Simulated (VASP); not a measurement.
Input:

```xyz
3
Lattice="2.1041 -3.6445 0.0000 2.1041 3.6445 0.0000 0.0000 0.0000 7.5570" Properties=species:S:1:pos:R:3 pbc="T T T"
Mg     0.0000     0.0000     0.0000
I      2.1041     1.2148     1.6698
I      2.1041    -1.2148     5.8872
```

Computed with PBE GGA, VASP's PBE PAW potentials (set 64) (plane waves; VASP). Settings: 480 eV cut-off, 8×8×6 Γ-centred mesh, Gaussian smearing of 0.050 eV, potentials Mg I.

Without a dispersion term in the relaxation, distances and binding between the weakly bound layers, chains or molecules are unreliable, and so is what depends on them.

Each row applies one change to this cell, which was relaxed at other settings and keeps the small stress of the first row; at a fixed cut-off the stress holds a Pulay part, so it need not integrate to ΔE exactly. Stress is in GPa, positive when the cell is compressed.

```
change                                            ΔE (meV/atom)    σxx    σyy   σzz  largest shear component, with its sign (GPa)  largest force (eV/Å)
------------------------------------------------  -------------  -----  -----  ----  --------------------------------------------  --------------------
none                                                        0.0  -0.03  -0.03  0.08                                          0.00                 0.004
isotropic strain of +0.5 % with the ions relaxed            0.2  -0.27  -0.27  0.07                                          0.00                 0.000
isotropic strain of -0.5 % with the ions relaxed            0.4   0.24   0.24  0.15                                          0.00                 0.003
isotropic strain of +1.0 % with the ions relaxed            1.1  -0.49  -0.49  0.05                                          0.00                 0.000
isotropic strain of -1.0 % with the ions relaxed            1.5   0.51   0.51  0.19                                          0.00                 0.003
isotropic strain of +1.5 % with the ions relaxed            2.5  -0.70  -0.70  0.03                                          0.00                 0.001
isotropic strain of -1.5 % with the ions relaxed              ?      ?      ?     ?                                             ?                     ?
isotropic strain of +2.0 % with the ions relaxed            4.5  -0.90  -0.90  0.02                                          0.00                 0.002
isotropic strain of -2.0 % with the ions relaxed            5.8   1.11   1.11  0.28                                          0.00                 0.000
isotropic strain of +2.5 % with the ions relaxed            7.0  -1.08  -1.08  0.01                                          0.00                 0.003
isotropic strain of -2.5 % with the ions relaxed            9.1   1.44   1.44  0.34                                          0.00                 0.001
isotropic strain of +3.0 % with the ions relaxed           10.0  -1.26  -1.26  0.01                                          0.00                 0.005
isotropic strain of -3.0 % with the ions relaxed              ?      ?      ?     ?                                             ?                     ?
```

**Question.** Fill in the missing entries.

**Answer.** 
- isotropic strain of -3.0 % with the ions relaxed, ΔE (meV/atom): 13.2
- isotropic strain of -3.0 % with the ions relaxed, σxx: 1.80
- isotropic strain of -3.0 % with the ions relaxed, σyy: 1.80
- isotropic strain of -3.0 % with the ions relaxed, σzz: 0.43
- isotropic strain of -3.0 % with the ions relaxed, largest shear component, with its sign (GPa): 0.00
- isotropic strain of -3.0 % with the ions relaxed, largest force (eV/Å): 0.001
- isotropic strain of -1.5 % with the ions relaxed, ΔE (meV/atom): 3.2
- isotropic strain of -1.5 % with the ions relaxed, σxx: 0.80
- isotropic strain of -1.5 % with the ions relaxed, σyy: 0.80
- isotropic strain of -1.5 % with the ions relaxed, σzz: 0.21
- isotropic strain of -1.5 % with the ions relaxed, largest shear component, with its sign (GPa): 0.00
- isotropic strain of -1.5 % with the ions relaxed, largest force (eV/Å): 0.002

Failed runs are left out, and for metals the shear rows, which the mesh's noise covers.

The compound is MgI2 in the 1T layered structure.
